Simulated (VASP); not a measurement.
Computed with HSE06 screened hybrid, VASP's PBE PAW potentials (set 64) (plane waves; VASP).

VASP ran on this input.

**KPOINTS**
```
Automatic mesh
0
Gamma
1 1 1
0 0 0
```

**POSCAR**
```
Ga35N35
1
    4.8683178924    -8.4321738171     0.0000000000
    4.8683178924     8.4321738171     0.0000000000
    0.0000000000     0.0000000000    10.5562839808
Ga N
35 35
Direct
  0.2221213724   0.1110640349   0.2496950848
  0.1108386099   0.2226176001   0.0021224388
  0.2215425193   0.1122204430   0.7489745955
  0.1134933448   0.2329249345   0.4947216375
  0.2185216161   0.4426721079   0.2582971766
  0.1108735047   0.5548661280   0.0022589756
  0.2205107003   0.4437767723   0.7510704344
  0.1131759378   0.5478355114   0.4949876401
  0.2221003889   0.7779052827   0.2497246297
  0.1111020755   0.8888774085   0.9994954847
  0.2215402985   0.7763432734   0.7491957124
  0.1103490072   0.8886936577   0.5001835874
  0.5538032789   0.1103320437   0.2498717588
  0.4438891401   0.2218526297   0.9996417870
  0.5549880582   0.1109672315   0.7504556819
  0.4420671306   0.2238710177   0.5023290029
  0.5542728677   0.4446766451   0.2510574955
  0.4429614621   0.5548226091   0.0009066321
  0.5583990503   0.4435792850   0.7503598728
  0.5542171385   0.7765078390   0.2509789938
  0.4437894020   0.8886023102   0.9995556265
  0.5585128363   0.7816160147   0.7502035706
  0.4419101610   0.8855364677   0.5025797365
  0.8858251272   0.1094278068   0.2502199701
  0.7777834850   0.2222710022   0.9993750320
  0.8903878485   0.1131404362   0.7488122700
  0.7751188517   0.2211431190   0.4996481385
  0.8856675459   0.4432615998   0.2502748023
  0.7785192489   0.5558716086   0.9996444810
  0.8902226743   0.4441806184   0.7488866073
  0.7792048547   0.5572111607   0.5013933487
  0.8885155551   0.7776638263   0.2498374263
  0.7785056720   0.8893384664   0.9996371358
  0.8895935118   0.7783767438   0.7503123872
  0.7794858011   0.8896021664   0.5011429275
  0.2206750865   0.1140214522   0.4383269724
  0.1099023182   0.2223896185   0.1909656094
  0.2209683372   0.1117384027   0.9379519525
  0.1123946606   0.2251110891   0.6838628766
  0.1097746810   0.5542289808   0.1911780377
  0.2207349953   0.4437143384   0.9400754242
  0.1123759834   0.5543117585   0.6840108126
  0.2206600456   0.7737090288   0.4384107045
  0.1111229446   0.8889260558   0.1879836996
  0.2208484901   0.7757908884   0.9380359434
  0.1117649335   0.8893393766   0.6880549069
  0.5522945842   0.1098325092   0.4386537481
  0.4435192413   0.2221810901   0.1876168057
  0.5552447247   0.1109134730   0.9384461393
  0.4438370721   0.2218312861   0.6896995366
  0.5655038271   0.4356981333   0.4348251029
  0.4392196801   0.5530188842   0.1922827251
  0.5559786710   0.4443872799   0.9402624549
  0.4461369834   0.5564103284   0.7117569982
  0.5656865648   0.7975126881   0.4346952218
  0.4433804056   0.8882374022   0.1875135050
  0.5560107198   0.7782201326   0.9401860503
  0.4438339408   0.8888789624   0.6897619094
  0.8896365408   0.1135732999   0.4382322116
  0.7760990049   0.2215049320   0.1879230212
  0.8902235925   0.1120707232   0.9378633061
  0.7769201536   0.2219325397   0.6880544949
  0.8893966989   0.4433075101   0.4383339106
  0.7767666370   0.5558765086   0.1876418851
  0.8902878400   0.4448789421   0.9378877606
  0.7799948469   0.5562735139   0.6890465657
  0.8896027822   0.7783767541   0.4383552608
  0.7768354499   0.8877871370   0.1877490206
  0.8891440453   0.7779503413   0.9381040316
  0.7800644398   0.8908668366   0.6888873116
```

**INCAR**
```
SYSTEM = Ga35N35
PREC = Normal
ENCUT = 400
EDIFF = 1E-5
NELM = 50
ALGO = Normal
LREAL = Auto
LASPH = .TRUE.
ISMEAR = 0
SIGMA = 0.05
GGA = PE
LMAXMIX = 4
LWAVE = .FALSE.
LCHARG = .FALSE.
NELMIN = 4
ISYM = 0
NELECT = 281.0
ISPIN = 2
NUPDOWN = 3
MAGMOM = 70*0.0429
LORBIT = 10
HFSCREEN = 0.2
AEXX = 0.25
LHFCALC = .TRUE.
PRECFOCK = Fast
ISIF = 0
```

POTCAR, in this order: Ga N (PBE.64 set). Program: vasp_gam. Read from the step before: WAVECAR.

What VASP printed:

File OSZICAR:
```
       N       E                     dE             d eps       ncg     rms          rms(c)
DAV:   1    -0.502164510011E+03   -0.50216E+03   -0.22190E+01   732   0.124E+01    0.939E+00
DAV:   2    -0.502359229013E+03   -0.19472E+00   -0.89373E-01   832   0.182E+00    0.640E+00
DAV:   3    -0.502318227886E+03    0.41001E-01   -0.10659E-01   824   0.791E-01    0.375E+00
DAV:   4    -0.502298481556E+03    0.19746E-01   -0.25649E-02   808   0.340E-01    0.214E+00
DAV:   5    -0.502291177922E+03    0.73036E-02   -0.65341E-03   816   0.170E-01    0.118E+00
DAV:   6    -0.502288695722E+03    0.24822E-02   -0.16992E-03   800   0.934E-02    0.662E-01
DAV:   7    -0.502287853706E+03    0.84202E-03   -0.63317E-04   816   0.626E-02    0.367E-01
DAV:   8    -0.502287625046E+03    0.22866E-03   -0.37049E-04   840   0.391E-02    0.202E-01
DAV:   9    -0.502287568228E+03    0.56818E-04   -0.13384E-04   792   0.212E-02    0.113E-01
DAV:  10    -0.502287551654E+03    0.16573E-04   -0.60961E-05   720   0.178E-02    0.622E-02
DAV:  11    -0.502287549773E+03    0.18817E-05   -0.25882E-05   608   0.122E-02
   1 F= -.50228755E+03 E0= -.50228755E+03  d E =-.106570E-13  mag=     3.0000
```

File OUTCAR:
```
------------------------ aborting loop because EDIFF is reached ----------------------------------------
  volume of cell :      866.68
      direct lattice vectors                 reciprocal lattice vectors
     4.868317892 -8.432173817  0.000000000     0.102704879 -0.059296690  0.000000000
     4.868317892  8.432173817  0.000000000     0.102704879  0.059296690  0.000000000
     0.000000000  0.000000000 10.556283981     0.000000000  0.000000000  0.094730305
  FREE ENERGIE OF THE ION-ELECTRON SYSTEM (eV)
  ---------------------------------------------------
  free  energy   TOTEN  =      -502.2875497727 eV

  energy  without entropy=     -502.2875497727  energy(sigma->0) =     -502.28754977

  exchange ACFDT corr.  =         0.00000000  see jH, gK, PRB 81, 115126

 total charge

# of ion       s       p       d       tot
------------------------------------------
    1        1.022   1.397   0.384   2.802
    2        1.021   1.398   0.385   2.805
    3        1.020   1.383   0.378   2.781
    4        1.045   1.236   0.280   2.561
    5        1.025   1.239   0.288   2.551
    6        1.021   1.398   0.385   2.804
    7        1.030   1.427   0.394   2.851
    8        1.045   1.237   0.281   2.563
    9        1.022   1.397   0.384   2.803
   10        1.020   1.390   0.381   2.791
   11        1.020   1.384   0.378   2.782
   12        1.024   1.368   0.367   2.759
   13        1.020   1.387   0.379   2.786
   14        1.022   1.398   0.384   2.804
   15        1.022   1.404   0.387   2.812
   16        1.029   1.417   0.390   2.836
   17        1.022   1.405   0.387   2.815
   18        1.016   1.364   0.371   2.751
   19        1.025   1.418   0.391   2.834
   20        1.022   1.404   0.387   2.813
   21        1.022   1.398   0.384   2.805
   22        1.025   1.417   0.390   2.832
   23        1.029   1.417   0.390   2.836
   24        1.021   1.394   0.383   2.798
   25        1.020   1.390   0.381   2.791
   26        1.021   1.387   0.379   2.788
   27        1.019   1.393   0.382   2.794
   28        1.021   1.395   0.383   2.799
   29        1.022   1.399   0.384   2.805
   30        1.021   1.387   0.379   2.787
   31        1.027   1.414   0.390   2.831
   32        1.022   1.394   0.382   2.797
   33        1.022   1.398   0.384   2.805
   34        1.023   1.401   0.386   2.810
   35        1.027   1.414   0.389   2.830
   36        1.243   2.424   0.000   3.666
   37        1.238   2.443   0.000   3.681
   38        1.238   2.446   0.000   3.684
   39        1.238   2.440   0.000   3.678
   40        1.238   2.443   0.000   3.681
   41        1.238   2.452   0.000   3.690
   42        1.238   2.440   0.000   3.678
   43        1.243   2.424   0.000   3.667
   44        1.237   2.450   0.000   3.687
   45        1.238   2.447   0.000   3.684
   46        1.238   2.449   0.000   3.687
   47        1.247   2.419   0.000   3.666
   48        1.237   2.450   0.000   3.687
   49        1.237   2.453   0.000   3.690
   50        1.237   2.456   0.000   3.694
   51        1.263   2.352   0.000   3.614
   52        1.239   2.433   0.000   3.672
   53        1.238   2.446   0.000   3.685
   54        1.270   2.341   0.000   3.610
   55        1.263   2.351   0.000   3.614
   56        1.237   2.450   0.000   3.687
   57        1.238   2.446   0.000   3.684
   58        1.237   2.457   0.000   3.694
   59        1.242   2.437   0.000   3.679
   60        1.237   2.451   0.000   3.688
   61        1.238   2.448   0.000   3.685
   62        1.238   2.452   0.000   3.689
   63        1.243   2.436   0.000   3.679
   64        1.237   2.450   0.000   3.688
   65        1.238   2.448   0.000   3.685
   66        1.238   2.454   0.000   3.692
   67        1.236   2.454   0.000   3.690
   68        1.237   2.450   0.000   3.687
   69        1.237   2.454   0.000   3.691
   70        1.238   2.454   0.000   3.692
--------------------------------------------------
tot         79.264 133.748  13.127 226.139

 magnetization (x)

# of ion       s       p       d       tot
------------------------------------------
    1        0.011  -0.001  -0.000   0.010
    2        0.007   0.000   0.000   0.008
    3        0.008  -0.001  -0.000   0.007
    4       -0.000   0.014   0.000   0.014
    5        0.001   0.011   0.000   0.012
    6        0.007   0.000   0.000   0.008
    7        0.006  -0.011   0.008   0.004
    8       -0.000   0.014   0.000   0.014
    9        0.011  -0.001  -0.000   0.010
   10        0.010  -0.001  -0.000   0.009
   11        0.008  -0.001  -0.000   0.007
   12        0.002   0.000  -0.000   0.002
   13        0.010  -0.002  -0.000   0.008
   14        0.008   0.000   0.000   0.009
   15        0.009  -0.002  -0.001   0.007
...
```
(Selected blocks of OUTCAR.)

This is a single-point run: the electronic loop converged, and the atoms were held fixed. The total moment was held at 3 μB (NUPDOWN = 3), which gives an excited spin state: the highest filled spin-up level (4.46 eV) lies above the lowest empty spin-down level (3.45 eV). The energy is therefore not that of the defect's ground state.  The cell is charged, with a uniform compensating background. The supercell is sampled at Γ alone, which is coarse: total energies, pressure and levels can be off, energies of defects by several tenths of an eV.

The cell is a supercell with a defect, built from GaN (wurtzite): vac_Ga-vac_N, charge -1. The cell's shape comes from a PBE relaxation.
